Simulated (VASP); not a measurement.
Method: LDA (Ceperley-Alder, Perdew-Zunger), VASP's LDA PAW potentials (set 64) (plane waves; VASP).

VASP input:

KPOINTS:
```
Automatic mesh
0
Gamma
7 7 4
0 0 0
```

### INCAR
```
EDIFF  =  1E-7   # SCF stop (eV)
ALGO  =  Normal
NEDOS  =  601
NELM  =  100   # most electronic steps
SYSTEM  =  Ca(CdP)2
LCHARG  =  .TRUE.
LREAL  =  .FALSE.
LWAVE  =  .FALSE.
LEFG  =  .TRUE.
LMAXMIX  =  4
PREC  =  Accurate
ISIF  =  2   # forces and stress, cell fixed
LORBIT  =  11   # lm-projected
ENCUT  =  400
LASPH  =  .TRUE.   # aspherical one-centre terms
ISMEAR  =  -5   # tetrahedra, Bloechl
```

POSCAR:
```
Ca(CdP)2
1
    4.2021465472    -0.0000000000     0.0000000000
   -2.1010732736     3.6391661275    -0.0000000000
    0.0000000000     0.0000000000     6.8282746912
Ca Cd P
1 2 2
Direct
  1.0000000000   0.0000000000   0.0000000000
  0.3333330000   0.6666670000   0.6383010945
  0.6666670000   0.3333330000   0.3616989055
  0.6666670000   0.3333330000   0.7635405556
  0.3333330000   0.6666670000   0.2364594444
```

POTCAR, in this order: Ca_sv Cd P (LDA.64 set). Program: vasp_std.

**Question.** What will the output report for the number of irreducible k-points (NKPTS), number of bands (NBANDS), largest plane-wave count, number of space-group operations, FFT grid (NGX, NGY, NGZ)?

**Answer.** 
| Quantity | Value |
|---|---|
| number of irreducible k-points (NKPTS) | 28 |
| number of bands (NBANDS) | 26 |
| largest plane-wave count | 1911 |
| number of space-group operations | 12 |
| FFT grid (NGX, NGY, NGZ) | 28 × 28 × 48 |

The structure comes from a computed database's CaCd2P2 entry (P-3m1); how it stands against other phases isn't given here. It was relaxed first, which changed the volume by -7 %.
